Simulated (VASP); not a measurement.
VASP runs on Cu2As (space group P4/nmm) share one base input (PBEsol GGA, plane waves, VASP's PBE PAW potentials (set 64)) and change the settings named in each case.

POSCAR:
```
Cu2As
1
    3.7365890000     0.0000000000     0.0000000000
    0.0000000000     3.7365890000     0.0000000000
    0.0000000000     0.0000000000     5.8217620000
Cu As
4 2
Direct
  0.5000000000   0.5000000000   0.0000000000
  0.0000000000   0.0000000000   0.0000000000
  0.5000000000   0.0000000000   0.2999600000
  0.0000000000   0.5000000000   0.7000400000
  0.5000000000   0.0000000000   0.7130100000
  0.0000000000   0.5000000000   0.2869900000
```

**KPOINTS**
```
K-points
0
gamma
  7 7 5
0 0 0
```

### INCAR
```
# general
SYSTEM  = Cu2As
PREC    = Accurate
ENCUT   = 300
LREAL   = .False.
LASPH   = .True.

# electronic loop
EDIFF   = 1E-6
NELM    = 100
ALGO    = Normal
LMAXMIX = 4

# smearing
ISMEAR  = -1
SIGMA   = 0.1

# functional
GGA     = PS

# ions
ISIF    = 2

# output
LWAVE   = .False.
LCHARG  = .False.
```

POTCAR, in this order: Cu As (PBE.64 set). Program: vasp_std.

```csv
change,E(σ→0) (eV/atom),pressure (GPa),largest force (eV/Å),−TS (eV)
base run,-4.5710,0.43,0.222,-0.0677
"GGA removed, POTCAR Cu As (LDA.64 set)",-4.9271,-4.03,0.142,-0.0680
"GGA_COMPAT = .FALSE., LNONCOLLINEAR = .TRUE., LSORBIT = .TRUE., MAGMOM = 0.0 0.0 0.0 0.0 0.0 0.0 0.0 0.0 0.0 0.0 0.0 0.0 0.0 0.0 0.0 0.0 0.0 0.0, program vasp_ncl",-4.5787,0.59,0.223,-0.0676
KPOINTS 2×2×1 Γ-centred mesh,-4.6984,-0.63,1.424,-0.0493
```
 Energies of different potentials or functionals have different zeros.  At 300 eV the pressure can carry a Pulay error.

Left out are runs that ran out of time, are held back, or changed the cell or the kind of run, fixed moments of cells without a moment, rows past the twelfth, gaps on odd meshes, pressures of charged cells and columns that move by less than the noise.

The structure comes from a computed database's Cu2As entry (P4/nmm); how it stands against other phases isn't given here. The cell was not relaxed at this level, forces remain on its atoms, its lattice was scaled by up to 2.5 %.
